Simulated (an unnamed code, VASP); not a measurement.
# One calculation of GaF, two programs

Contents of INCAR:

```
  PREC = Accurate
  ENCUT = 600
  EDIFF = 1E-6
  ISMEAR = -1
  SIGMA = 0.05
  LREAL = False
  LASPH = True
  NELM = 80
  ALGO = Fast
  ISIF = 3
  LWAVE = False
  LCHARG = False
  GGA = RP
  IVDW = 12
  IBRION = 2
  NSW = 40
  EDIFFG = -0.02
```

KPOINTS

```
regular mesh
0
Gamma
  9 9 9
```

Contents of POSCAR:

```
GaF
1.0
    0.0000000000      2.5769602800      2.5769602800
    2.5769602800      0.0000000000      2.5769602800
    2.5769602800      2.5769602800      0.0000000000
Ga F
1 1
Direct
    0.2500000000      0.2500000000      0.2500000000
    0.0000000000      0.0000000000      0.0000000000
```

Contents of input.yaml:

```yaml
crystal:
  lattice:
    - [0.0, 2.57696028, 2.57696028]
    - [2.57696028, 0.0, 2.57696028]
    - [2.57696028, 2.57696028, 0.0]
  atoms:
    - { symbol: Ga, position: [0.25, 0.25, 0.25] }
    - { symbol: F, position: [0.0, 0.0, 0.0] }
hamiltonian:
  xc: rpbe
  pseudopotentials: { kind: paw }
  dispersion: d3bj
kpoints:
  mp_grid: { grid: [9, 9, 9] }
scf:
  occupations: { method: fermi_dirac, width: 0.05 }
output:
  forces: true
  stress: true
  eigenvalues: true
relax:
  f_tol: 0.01
  max_steps: 40
  cell: { stress_tol: 0.05 }
```

The cell was built by a generator and needn't be a form met in nature.

Alike in both runs: task relaxation of cell and atoms; functional RPBE; dispersion D3(BJ); k mesh 9 × 9 × 9; occupations fermi-dirac, width 0.05 eV; no spin polarisation.

|  | VASP | unnamed code |
| --- | --- | --- |
| version | VASP 6.6.1 | unnamed code |
| potentials or method | VASP PAW PBE potentials, release 64 (Ga_d, F) | unnamed-code PAW |
| plane-wave cutoff (eV) | 600 | 420 |
| valence electrons in the cell | 20 | 20 |

```csv
,VASP,unnamed code,unnamed code less VASP
"gap on the k mesh at the Fermi level, each at its own relaxed structure (eV)",2.70,2.71,+0.010
relaxed volume (Å³/atom),24.27,24.31,+0.042
relaxed cell length with the largest relative difference (Å),4.094,4.097,+0.0024
energy change over the relaxation (meV/atom),-342,-347,-5.0
```

Caveats: the volume moved by over 15 %; the PAW data sets were made with another functional, which shifts forces and pressure a little (VASP); an odd mesh through Γ misses points on the zone boundary, where band edges often lie (VASP); odd divisions of the mesh miss points on the zone boundary, where band edges often lie, so the gap on the mesh can be too wide (unnamed code); the plane-wave basis is chosen anew once the cell has moved, so the energies of steps on either side of that aren't comparable (unnamed code); the PAW data sets come from PBE, with cores solved anew for the run's functional, which leaves a small shift of forces and pressure (unnamed code).

Run times:

- unnamed code: 22 s of wall time on 2 threads of an Arm Neoverse V2, started by `dft run input.yaml --threads 2 --pin off --max-ram 5632MiB --backend cpu --events-out ev --progress --plain --runs-dir out`.

Each run was timed once on a host shared with other jobs, which can slow it. The unnamed code's time covers its whole relaxation, of 17 steps. The unnamed code was a development build. These times show the scale of the cost.
